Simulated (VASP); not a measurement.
These are PBEsol GGA, VASP's PBE PAW potentials (set 64) (plane waves; VASP) values and carry that method's errors.

Input for VASP

File POSCAR:
```
MgNi3C
1
    3.7018640000     0.0000000000     0.0000000000
    0.0000000000     3.7018640000     0.0000000000
    0.0000000000     0.0000000000     3.7018640000
Mg Ni C
1 3 1
Direct
  0.0000000000   0.0000000000   0.0000000000
  0.0000000000   0.5000000000   0.5000000000
  0.5000000000   0.0000000000   0.5000000000
  0.5000000000   0.5000000000   0.0000000000
  0.5000000000   0.5000000000   0.5000000000
```

### KPOINTS
```
K-points
0
gamma
  9 9 9
```

**INCAR**
```
ALGO = Normal
EDIFF = 1E-6
ENCUT = 400
GGA = PS
ISIF = 2
ISMEAR = 0
ISPIN = 2
LASPH = .TRUE.
LCHARG = .FALSE.
LMAXMIX = 4
LORBIT = 11
LREAL = .FALSE.
LWAVE = .FALSE.
NELM = 100
PREC = Accurate
SIGMA = 0.2
SYSTEM = MgNi3C
```

POTCAR, in this order: Mg Ni C (PBE.64 set). Program: vasp_std. The INCAR's line for the spin-polarised start is left out here.

At this cut-off the stress carries a Pulay error, which pulls relaxed volumes low. The run has a spin-polarised start.

Question: Estimate the energy per atom (σ→0), cell moment, pressure, band gap (on the k-mesh).

Answer: 
```yaml
energy per atom (σ→0): -6.106 eV/atom
cell_moment: 0.00 μB
band gap (on the k-mesh): none (metal, semimetal or under 0.01 eV)
pressure: 11.87 GPa
```

File OSZICAR:
```
...
DAV:   9    -0.305768198460E+02    0.33820E-01   -0.50909E-02  5039   0.306E+00    0.978E-01
DAV:  10    -0.305743048761E+02    0.25150E-02   -0.85849E-03  4360   0.814E-01    0.242E-01
DAV:  11    -0.305738350379E+02    0.46984E-03   -0.66904E-04  4277   0.231E-01    0.125E-01
DAV:  12    -0.305738567694E+02   -0.21731E-04   -0.24022E-04  4753   0.154E-01    0.467E-02
DAV:  13    -0.305738533386E+02    0.34308E-05   -0.17693E-05  4639   0.541E-02    0.267E-02
DAV:  14    -0.305738507785E+02    0.25601E-05   -0.86929E-06  4408   0.326E-02    0.427E-03
DAV:  15    -0.305738507378E+02    0.40703E-07   -0.97048E-07  1994   0.153E-02
   1 F= -.30573851E+02 E0= -.30532160E+02  d E =-.833815E-01  mag=    -0.0001
```

The structure comes from a computed database's MgNi3C entry; how it stands against other phases isn't given here. The cell was scaled from that entry's and not relaxed at this level, so the pressure belongs to the scaled cell. The run is one of a series of settings (GGA = PS, POTCAR Mg Ni C (PBE.64 set) against the base run), some of them coarse on purpose.
